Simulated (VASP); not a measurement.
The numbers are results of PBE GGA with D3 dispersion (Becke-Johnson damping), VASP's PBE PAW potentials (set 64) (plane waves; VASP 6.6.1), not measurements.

A VASP calculation is set up with these files.

File POSCAR:
```
CdI2
1.0
  2.1205941639  -3.6729771222   0.0000000000
  2.1205941639   3.6729771222   0.0000000000
  0.0000000000   0.0000000000   6.8894753019
Cd I
1 2
Cart
  0.0000000000   0.0000000000   6.8894753019
  2.1205941639   1.2243281561   1.7349695263
  2.1205941639  -1.2243281561   5.1545057756
```

### KPOINTS
```
Automatic mesh
0
gamma
  6 6 4
```

### INCAR
```
! general
SYSTEM  = CdI2
PREC    = Accurate
ENCUT   = 520
LREAL   = .False.
LASPH   = .True.   ! aspherical one-centre terms

! electronic loop
EDIFF   = 1E-7
NELM    = 100
ALGO    = Normal   ! blocked Davidson
LMAXMIX = 4

! smearing
ISMEAR  = 0
SIGMA   = 0.05

! functional
GGA     = PE
IVDW    = 12   ! D3, Becke-Johnson

! ions
IBRION  = 2
NSW     = 30   ! most ionic steps
ISIF    = 4   ! ions and shape, fixed volume
EDIFFG  = -0.01

! output
LWAVE   = .False.
LCHARG  = .False.
```

POTCAR, in this order: Cd I (PBE.64 set). Program: vasp_std.

Output

**OSZICAR**
```
       N       E                     dE             d eps       ncg     rms          rms(c)
DAV:   1     0.163722991056E+03    0.16372E+03   -0.11658E+04   816   0.131E+03
DAV:   2     0.328703389922E+01   -0.16044E+03   -0.15671E+03  1014   0.281E+02
DAV:   3    -0.568707048059E+01   -0.89741E+01   -0.89588E+01   944   0.679E+01
DAV:   4    -0.582629780059E+01   -0.13923E+00   -0.13921E+00  1284   0.787E+00
DAV:   5    -0.582669239309E+01   -0.39459E-03   -0.39459E-03  1056   0.433E-01    0.657E+00
DAV:   6    -0.551527021563E+01    0.31142E+00   -0.71471E-01   847   0.883E+00    0.546E+00
DAV:   7    -0.549153971633E+01    0.23730E-01   -0.24003E-01   929   0.320E+00    0.215E+00
DAV:   8    -0.549108744137E+01    0.45227E-03   -0.30566E-02   899   0.210E+00    0.425E-01
DAV:   9    -0.549098165561E+01    0.10579E-03   -0.30648E-03   972   0.643E-01    0.133E-01
DAV:  10    -0.549100471972E+01   -0.23064E-04   -0.34326E-04   924   0.198E-01    0.365E-02
DAV:  11    -0.549101547099E+01   -0.10751E-04   -0.27523E-05   988   0.472E-02    0.163E-02
DAV:  12    -0.549101623238E+01   -0.76140E-06   -0.21524E-06  1064   0.129E-02    0.909E-03
DAV:  13    -0.549101614300E+01    0.89388E-07   -0.12803E-06   913   0.982E-03    0.124E-03
DAV:  14    -0.549101608645E+01    0.56546E-07   -0.11266E-07   726   0.392E-03
   1 F= -.64857091E+01 E0= -.64857091E+01  d E =-.648571E+01
       N       E                     dE             d eps       ncg     rms          rms(c)
DAV:   1    -0.549143389760E+01   -0.41775E-03   -0.15036E-02   819   0.869E-01    0.890E-02
DAV:   2    -0.549130464212E+01    0.12926E-03   -0.29346E-04   848   0.144E-01    0.451E-02
DAV:   3    -0.549124725336E+01    0.57389E-04   -0.61309E-05   926   0.618E-02    0.219E-02
DAV:   4    -0.549123863372E+01    0.86196E-05   -0.19190E-05   985   0.346E-02    0.613E-03
DAV:   5    -0.549123877924E+01   -0.14552E-06   -0.13592E-06   946   0.102E-02    0.306E-03
DAV:   6    -0.549123884378E+01   -0.64538E-07   -0.60205E-08   524   0.162E-03
   2 F= -.64858415E+01 E0= -.64858415E+01  d E =-.132406E-03
       N       E                     dE             d eps       ncg     rms          rms(c)
DAV:   1    -0.549348291519E+01   -0.22441E-02   -0.13563E-01   816   0.261E+00    0.267E-01
DAV:   2    -0.549232114357E+01    0.11618E-02   -0.26461E-03   859   0.433E-01    0.135E-01
DAV:   3    -0.549180403467E+01    0.51711E-03   -0.56041E-04   902   0.187E-01    0.655E-02
DAV:   4    -0.549172901903E+01    0.75016E-04   -0.17124E-04   974   0.103E-01    0.184E-02
DAV:   5    -0.549173044680E+01   -0.14278E-05   -0.11860E-05   930   0.301E-02    0.930E-03
DAV:   6    -0.549173096687E+01   -0.52007E-06   -0.56816E-07   937   0.496E-03    0.360E-03
DAV:   7    -0.549173117253E+01   -0.20566E-06   -0.17841E-07   723   0.311E-03    0.904E-04
DAV:   8    -0.549173118110E+01   -0.85606E-08   -0.26698E-08   456   0.111E-03
   3 F= -.64860646E+01 E0= -.64860646E+01  d E =-.355501E-03
       N       E                     dE             d eps       ncg     rms          rms(c)
DAV:   1    -0.549207811506E+01   -0.34694E-03   -0.18047E-02   816   0.952E-01    0.976E-02
DAV:   2    -0.549192369793E+01    0.15442E-03   -0.35061E-04   861   0.158E-01    0.494E-02
DAV:   3    -0.549185496567E+01    0.68732E-04   -0.73351E-05   902   0.679E-02    0.239E-02
DAV:   4    -0.549184481118E+01    0.10154E-04   -0.22837E-05   967   0.378E-02    0.672E-03
DAV:   5    -0.549184498828E+01   -0.17709E-06   -0.16160E-06   918   0.111E-02    0.334E-03
DAV:   6    -0.549184506314E+01   -0.74866E-07   -0.73324E-08   564   0.178E-03
   4 F= -.64860805E+01 E0= -.64860805E+01  d E =-.371438E-03
       N       E                     dE             d eps       ncg     rms          rms(c)
DAV:   1    -0.549185675881E+01   -0.11771E-04   -0.25539E-03   817   0.231E-01    0.232E-02
DAV:   2    -0.549186501813E+01   -0.82593E-05   -0.97225E-05   964   0.518E-02    0.916E-03
DAV:   3    -0.549186466954E+01    0.34859E-06   -0.97006E-07   989   0.658E-03    0.653E-03
DAV:   4    -0.549186432440E+01    0.34514E-06   -0.26956E-07   737   0.326E-03    0.193E-03
DAV:   5    -0.549186420060E+01    0.12380E-06   -0.49101E-08   433   0.146E-03    0.694E-04
DAV:   6    -0.549186419960E+01    0.99408E-09   -0.60162E-09   416   0.638E-04
   5 F= -.64861029E+01 E0= -.64861029E+01  d E =-.223311E-04
```

File OUTCAR:
```
------------------------ aborting loop because EDIFF is reached ----------------------------------------
 Edisp (eV)   -0.99424
  FORCE on cell =-STRESS in cart. coord.  units (eV):
  Direction    XX          YY          ZZ          XY          YZ          ZX
  --------------------------------------------------------------------------------------
  Total      -0.05508    -0.05508    -0.04796     0.00000     0.00000     0.00000
  in kB      -0.82226    -0.82226    -0.71594     0.00000     0.00000     0.00000
  external pressure =       -0.79 kB  Pullay stress =        0.00 kB
  volume of cell :      107.32
      direct lattice vectors                 reciprocal lattice vectors
     2.126844938 -3.683803782 -0.000000000     0.235090011 -0.135729270 -0.000000000
     2.126844938  3.683803782  0.000000000     0.235090011  0.135729270 -0.000000000
     0.000000000 -0.000000000  6.849038625    -0.000000000 -0.000000000  0.146005893
  FREE ENERGIE OF THE ION-ELECTRON SYSTEM (eV)
  ---------------------------------------------------
  free  energy   TOTEN  =        -6.4861028520 eV

  energy  without entropy=       -6.4861028520  energy(sigma->0) =       -6.48610285

 reached required accuracy - stopping structural energy minimisation
```
(Selected blocks of OUTCAR.)

File CONTCAR:
```
CdI2
   1.00000000000000
     2.1268449376816925   -3.6838037820785523   -0.0000000000000000
     2.1268449376816925    3.6838037820785523    0.0000000000000000
     0.0000000000000000   -0.0000000000000000    6.8490386248473394
  Cd              I
     1     2
Direct
     0.0000000000000000    0.0000000000000000    0.0000000000000000
     0.3333330000000032    0.6666669999999968    0.2525546753734206
     0.6666669999999968    0.3333330000000032    0.7474453246265795
```

File OUTCAR:
```
 val. band max:        1.9893146359   @ k =   0.0000   0.0000   0.5000

 cond. band min:       4.3327145841   @ k =   0.5000  -0.0000   0.5000


 Fermi energy:         2.2502518022

 k-point     1 :       0.0000    0.0000    0.0000
  band No.  band energies     occupation
      1     -10.0909      2.00000
      2      -9.3925      2.00000
      3      -5.5820      2.00000
      4      -5.5820      2.00000
      5      -5.4716      2.00000
      6      -5.3926      2.00000
      7      -5.3926      2.00000
      8      -1.7524      2.00000
      9       1.7078      2.00000
     10       1.7079      2.00000
     11       1.8282      2.00000
     12       1.8282      2.00000
     13       1.8768      2.00000
     14       4.4122      0.00000
     15       6.4709      0.00000
     16       8.3425      0.00000
     17       8.3425      0.00000

 k-point     2 :       0.1667    0.0000    0.0000
  band No.  band energies     occupation
      1      -9.9602      2.00000
      2      -9.3743      2.00000
      3      -5.5638      2.00000
      4      -5.5224      2.00000
      5      -5.4440      2.00000
      6      -5.3973      2.00000
      7      -5.3877      2.00000
      8      -1.6195      2.00000
      9       0.5442      2.00000
     10       1.1359      2.00000
     11       1.2490      2.00000
     12       1.9086      2.00000
     13       1.9658      2.00000
     14       5.2148      0.00000
     15       7.1252      0.00000
     16       7.8171      0.00000
     17       8.6190      0.00000

 k-point     3 :       0.3333   -0.0000    0.0000
  band No.  band energies     occupation
      1      -9.6583      2.00000
      2      -9.3518      2.00000
      3      -5.5457      2.00000
      4      -5.4726      2.00000
      5      -5.3961      2.00000
      6      -5.3570      2.00000
      7      -5.3195      2.00000
      8      -1.5412      2.00000
      9      -0.4818      2.00000
     10       0.1075      2.00000
     11       0.7188      2.00000
...
```

Unless said otherwise, spin-orbit coupling is left out, though it shifts the bands of the heavy elements here.

The compound is CdI2 in the 1T layered structure. This run relaxes it. Symmetry was kept, so distortions that lower it aren't found.
